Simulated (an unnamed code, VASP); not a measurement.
# Cu (zigzag Cu chain) in two plane-wave programs, part 2 of 2

Aim: how closely do two programs agree when they are given the same cell, functional and k mesh? The structure shown is the start of the unnamed-code relaxation below; VASP solves that cell, so the two are compared at the walk's first step.

VASP 6.6.1 and the unnamed code.

So far. Step 4 (Differences): The forces differ by 8.7 meV/Å r.m.s., which is 2.0 % of the r.m.s. force of 0.441 eV/Å (both taken over all components).

In doubt: warnings of the run leave room for a lower electronic state (step 5), so energies may not be the lowest and differences between runs may mislead.

### Step 6. VASP: single point, PBEsol, start cell

Level of this step: PBEsol, zero-moment start; plane waves and PAW (Cu) (VASP).

The same cell, functional, mesh and smearing now go to VASP, with its own data sets.

File INCAR:

```
SYSTEM = Cu
PREC = Accurate
ENCUT = 520
EDIFF = 1E-06
NELM = 200
ISMEAR = -1
SIGMA = 0.05
LREAL = .FALSE.
ALGO = Normal
GGA = PS
NBANDS = 18
ISPIN = 2
MAGMOM = 0 0
LASPH = .TRUE.
LMAXMIX = 4
LORBIT = 11
LWAVE = .FALSE.
LCHARG = .FALSE.
ISIF = 2
GGA_COMPAT = .FALSE.
KPAR = 2
```

File POSCAR:

```
Cu
1.0
    9.0000000000      0.0000000000      0.0000000000
    0.0000000000      7.5000000000      0.0000000000
    0.0000000000      0.0000000000      4.4288650000
Cu
2
Direct
    0.4345870000      0.5000000000      0.0000000000
    0.5654130000      0.5000000000      0.5000001129
```

File KPOINTS:

```
Automatic mesh
0
Gamma
1 1 19
0 0 0
```

Potentials, in the order of the species: Cu (PBE family, release 64).

Command:

```console
$ mpirun -np 2 vasp_std
```

Numbers of over 12 decimals in the logs are rounded to 6 here.

Log:

```text
[banner, memory and clock lines left out]
running    2 mpi-ranks, on    1 nodes
[...]
|                                                                             |
|               ----> ADVICE to this user running VASP <----                  |
|                                                                             |
|     You enforced a specific xc type in the INCAR file but a different       |
|     [... a line on the potential file left out ...]
|     I HOPE YOU KNOW WHAT YOU ARE DOING!                                     |
|                                                                             |

 LDA part: xc-table for (Slater+PW92), standard interpolation
 POSCAR, INCAR and KPOINTS ok, starting setup
[...]
entering main loop
       N       E                     dE             d eps       ncg     rms          rms(c)
DAV:   1     0.133207519992E+03    0.13321E+03   -0.67706E+03   720   0.911E+02
DAV:   2    -0.279082301444E+00   -0.13349E+03   -0.11451E+03   720   0.215E+02
DAV:   3    -0.434276942545E+01   -0.40637E+01   -0.40076E+01   952   0.513E+01
DAV:   4    -0.441797054797E+01   -0.75201E-01   -0.74967E-01   816   0.881E+00
[...]
DAV:  15    -0.392402189244E+01   -0.13661E-04   -0.24146E-06   740   0.126E-02    0.843E-03
DAV:  16    -0.392402691891E+01   -0.50265E-05   -0.71056E-06   752   0.387E-02    0.865E-04
DAV:  17    -0.392402722394E+01   -0.30503E-06   -0.55670E-07   600   0.965E-03
   1 F= -.39240272E+01 E0= -.39224158E+01  d E =-.322280E-02  mag=    -0.0000
```

OUTCAR, selected parts (step 6):

```text
  Total       -1.1786659     -0.2136381     -4.6224233      0.0000000      0.0000000      0.0000000
  in kB       -6.3169157     -1.1449673    -24.7733126      0.0000000      0.0000000      0.0000000
  external PRESSURE =     -10.7450652 kB  Pullay stress =       0.0000000 kB

 POSITION                                       TOTAL-FORCE (eV/Angst)
 -----------------------------------------------------------------------------------
      3.91128      3.75000      0.00000         0.927874      0.000000      0.000000
      5.08872      3.75000      2.21443        -0.927874      0.000000      0.000000
 -----------------------------------------------------------------------------------
    total drift:                                0.000067      0.000000     -0.000099

  FREE ENERGIE OF THE ION-ELECTRON SYSTEM (eV)
  ---------------------------------------------------
  free  energy   TOTEN  =        -3.9240272239 eV

  energy  without entropy=       -3.9208044254  energy(sigma->0) =       -3.92241582

 magnetization (x)
# of ion       s       p       d       tot
------------------------------------------
    1        0.000  -0.000  -0.000  -0.000
    2        0.000  -0.000  -0.000  -0.000
--------------------------------------------------
tot          0.000  -0.000  -0.000  -0.000

[... 1 part as in an earlier step ...]

[... 2 further parts left out ...]
[key lines of the parts left out:]
E-fermi :  -3.7186
```

### Step 7. Comparison

What differs besides the data sets and the points named for the pairs above, as far as they apply: the data sets hold 38 valence electrons in the unnamed code (on its default PAW (the set named soft_2) files) and 22 in VASP; the unnamed code makes its cores anew for this functional, VASP keeps those of its PBE data sets. Total energies have different zeros and are not compared.

Forces (eV/Å; atoms numbered as in POSCAR):

| atom | unnamed code x, y, z | VASP x, y, z |
| --- | --- | --- |
| Cu1 | 0.944, 0.000, 0.000 | 0.928, 0.000, 0.000 |
| Cu2 | -0.944, 0.000, 0.000 | -0.928, 0.000, 0.000 |

The forces differ by 9.3 meV/Å r.m.s., which is 1.7 % of the r.m.s. force of 0.536 eV/Å (both taken over all components). Moments aren't recorded for both runs of this pair, so they may hold unlike magnetic states.

### Step 8. The unnamed code: relaxation, LDA

The two programs are compared at the cell with which this relaxation starts, whose forces are those of its first step.

The structure compared here is the start of the unnamed-code relaxation; VASP solves that cell, so the two are compared at the walk's first step.

File input.yaml:

```yaml
crystal:
  lattice:
    - [9.0, 0.0, 0.0]
    - [0.0, 7.5, 0.0]
    - [0.0, 0.0, 4.4288651258]
  atoms:
    - { symbol: Cu, position: [0.434586962, 0.5, 0.0], spin: 0.5 }
    - { symbol: Cu, position: [0.565413038, 0.5, 0.5], spin: 0.5 }
magnetization:
  spin_polarized: true
kpoints:
  mp_grid: { grid: [1, 1, 19] }
scf:
  occupations: { method: fermi_dirac, width: 0.05 }
hamiltonian:
  xc: lda
relax:
  cell: { fix: [a, b, alpha, beta, gamma] }
  max_steps: 60
```

Command:

```console
$ dft run input.yaml --threads 4 --pin off --max-ram 8192MiB --backend cpu --events-out ev --progress --plain --runs-dir out
```

Log:

```text
[...]
Crystal: 2 atoms, lattice volume = 298.948 Å³
Basis set: ecut = 420 eV, 5869 PW (Γ)
Bands: 24, of which v1, the nominal top of the filled ones, is band 19 counted from 1 (18 counted from 0)
Symmetry: 8 space group operations
[...]
k-points: 10 of 19
[...]
Starting moments: Σ|m| = 1 μB on 2 of 2 sites
[...]
0.000000      -0.111296       0.000000
        0.000000       0.000000      -0.022305
  P = ⅓ Tr σ = -0.0086 GPa (-0.086 kbar)
--- Relaxed structure (14 steps of the walk, 14 accepted, 1 SCFs on fresh bases) ---
[...]
cell:  # Å, volume = 155.3766 Å³
    - [9.0, 0.0, 0.0]
    - [0.0, 7.5, 0.0]
    - [0.0, 0.0, 2.301876]
  atoms:
    - { symbol: Cu, position: [0.388878, 0.5, 0.0] }
    - { symbol: Cu, position: [0.611122, 0.5, 0.5] }
[key lines of the parts left out:]
SCF converged after 8 iterations
Magnetization: 0.0000 μB (19.0000 up, 19.0000 down)
Free energy (F): -13107.806120 eV
Fermi energy:    -1.801843 eV
```

Elapsed: 28 s, on 4 threads of Arm Neoverse V2, shared host.

### Step 9. VASP: single point, LDA, start cell

The same cell, functional (in two slightly different forms), mesh and smearing now go to VASP, with its own data sets.

Edit INCAR of step 6 so:

```diff
@@ -9,3 +9,3 @@
 ALGO = Normal
-GGA = PS
+GGA = CA
 NBANDS = 18
```

POSCAR is that of step 6.

KPOINTS is that of step 6.

The projector-augmented-wave data sets are Cu (LDA family, release 64).

Command:

```console
$ mpirun -np 2 vasp_std
```

Log:

```text
[banner, memory and clock lines left out]
running    2 mpi-ranks, on    1 nodes
[...]
LDA part: xc-table for (Slater(with rela. corr.)+CA(PZ))
 , standard interpolation
 POSCAR, INCAR and KPOINTS ok, starting setup
[...]
entering main loop
       N       E                     dE             d eps       ncg     rms          rms(c)
DAV:   1     0.135790720353E+03    0.13579E+03   -0.67820E+03   720   0.914E+02
DAV:   2    -0.380885731079E+00   -0.13617E+03   -0.11691E+03   720   0.217E+02
DAV:   3    -0.453925281094E+01   -0.41584E+01   -0.40989E+01   954   0.531E+01
DAV:   4    -0.461960353701E+01   -0.80351E-01   -0.80098E-01   832   0.911E+00
[...]
DAV:  15    -0.416462554905E+01   -0.19639E-04   -0.30614E-06   770   0.139E-02    0.569E-03
DAV:  16    -0.416463449867E+01   -0.89496E-05   -0.58448E-06   750   0.326E-02    0.141E-03
DAV:  17    -0.416463476454E+01   -0.26587E-06   -0.13995E-07   622   0.337E-03
   1 F= -.41646348E+01 E0= -.41630919E+01  d E =-.308578E-02  mag=     0.0000
```

Hardware: 2 MPI ranks of Intel Xeon Platinum 8488C (Sapphire Rapids), shared host.

From OUTCAR (step 9):

```text
  Total       -1.3712553     -0.2140527     -5.3301149      0.0000000      0.0000000      0.0000000
  in kB       -7.3490753     -1.1471895    -28.5660988      0.0000000      0.0000000      0.0000000
  external PRESSURE =     -12.3541212 kB  Pullay stress =       0.0000000 kB

 POSITION                                       TOTAL-FORCE (eV/Angst)
 -----------------------------------------------------------------------------------
      3.91128      3.75000      0.00000         1.095014      0.000000      0.000000
      5.08872      3.75000      2.21443        -1.095014      0.000000      0.000000
 -----------------------------------------------------------------------------------
    total drift:                                0.000068      0.000000     -0.000100

  FREE ENERGIE OF THE ION-ELECTRON SYSTEM (eV)
  ---------------------------------------------------
  free  energy   TOTEN  =        -4.1646347645 eV

  energy  without entropy=       -4.1615489828  energy(sigma->0) =       -4.16309187

 magnetization (x)
# of ion       s       p       d       tot
------------------------------------------
    1       -0.000   0.000   0.000   0.000
    2       -0.000   0.000   0.000   0.000
--------------------------------------------------
tot         -0.000   0.000   0.000   0.000

[... 2 parts as in an earlier step ...]

[... 1 further part left out ...]
[key lines of the parts left out:]
E-fermi :  -3.9746
```

### Step 10. Side by side

What differs besides the data sets and the points named for the pairs above, as far as they apply: the two LDA forms differ slightly; the data sets hold 38 valence electrons in the unnamed code (on its default PAW (the set named soft_2) files) and 22 in VASP; VASP's log shows a relativistic correction to its local exchange, the unnamed code's none. Total energies have different zeros and are not compared.

Forces (eV/Å; atoms numbered as in POSCAR):

| atom | unnamed code x, y, z | VASP x, y, z |
| --- | --- | --- |
| Cu1 | 1.122, 0.000, 0.000 | 1.095, 0.000, 0.000 |
| Cu2 | -1.122, 0.000, 0.000 | -1.095, 0.000, 0.000 |

The forces differ by 16 meV/Å r.m.s., which is 2.5 % of the r.m.s. force of 0.632 eV/Å (both taken over all components). Moments aren't recorded for both runs of this pair, so they may hold unlike magnetic states.

### Step 11. What came out

```
r.m.s. force difference (single point, PBE, start cell)    : 2.0 % of the r.m.s. force
r.m.s. force difference (single point, PBEsol, start cell) : 1.7 % of the r.m.s. force
r.m.s. force difference (single point, LDA, start cell)    : 2.5 % of the r.m.s. force
```

What this shows: The r.m.s. force difference is 2.5 % of the r.m.s. force (single point, LDA, start cell), within the 3 % picked in this series as the mark of a large difference. The data sets hold unlike numbers of valence electrons (38 in the unnamed code and 22 in VASP), so part of the differences may come from the potentials. 5 further pairs of this series are not shown here. How closely two codes agree says nothing of how well the functional describes the real material.

[Lines on the potential files, build, host, timing and source positions are cut from VASP's logs without a mark.]

[Logs are printed without paths, hosts, clocks, repeated set-up lines and the standing remarks that a program may print on its own settings, such as how far it seeks lower states.]

[Hosts, paths, dates, database ids (printed as entryN), source tags and the programs' standing remarks are cut or masked in the printed files.]

[VASP runs that did not converge can be left out without a line of their own.]
